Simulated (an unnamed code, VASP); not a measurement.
**BeB3 in VASP and in the unnamed code**

```xyz
4
Lattice="2.9195 0.0000 0.0000 0.0000 2.9195 0.0000 0.0000 0.0000 2.9195" Properties=species:S:1:pos:R:3 pbc="T T T"
Be    0.0000    0.0000    0.0000
B     0.0000    1.4597    1.4597
B     1.4597    1.4597    0.0000
B     1.4597    0.0000    1.4597
```

Change from the starting cell: species swapped into the CeTl3 type (Pm-3m, No. 221).

Alike in both runs: functional PBE; k mesh 6 × 6 × 6; occupations gaussian, width 0.1 eV; no spin polarisation.

The unnamed code relaxed the structure, and its values are those at the end. VASP's run is a single point on that final structure, the one shown.

|  | VASP | unnamed code |
| --- | --- | --- |
| version | VASP 6.6.1 | unnamed code |
| potentials or method | VASP PAW PBE potentials, release 64 (Be, B) | scalar-relativistic, plane waves, PAW |
| plane-wave cutoff (eV) | 520 | 420 |
| valence electrons in the cell | 11 | 11 |

```csv
,VASP,unnamed code,unnamed code less VASP
gap on the k mesh at the Fermi level (eV),none,none,-
pressure (GPa),0.0,-0.2,-0.14
```

A gap of «none» marks a metal or a gap that the smearing closes. With one functional, cell and mesh, what is left measures potentials, basis and numerics.

Time and hardware:

- unnamed code: 2.1 s of wall time on 1 thread of an Intel Xeon Platinum 8375C (Ice Lake), started by `dft run input.yaml --threads 1 --pin off --max-ram 2048MiB --backend cpu --events-out ev --progress --plain --runs-dir out`.

Each time is that of a single run on a shared host, so it is rough. The unnamed code's time covers its whole relaxation, of 5 steps. The unnamed code was a development build.
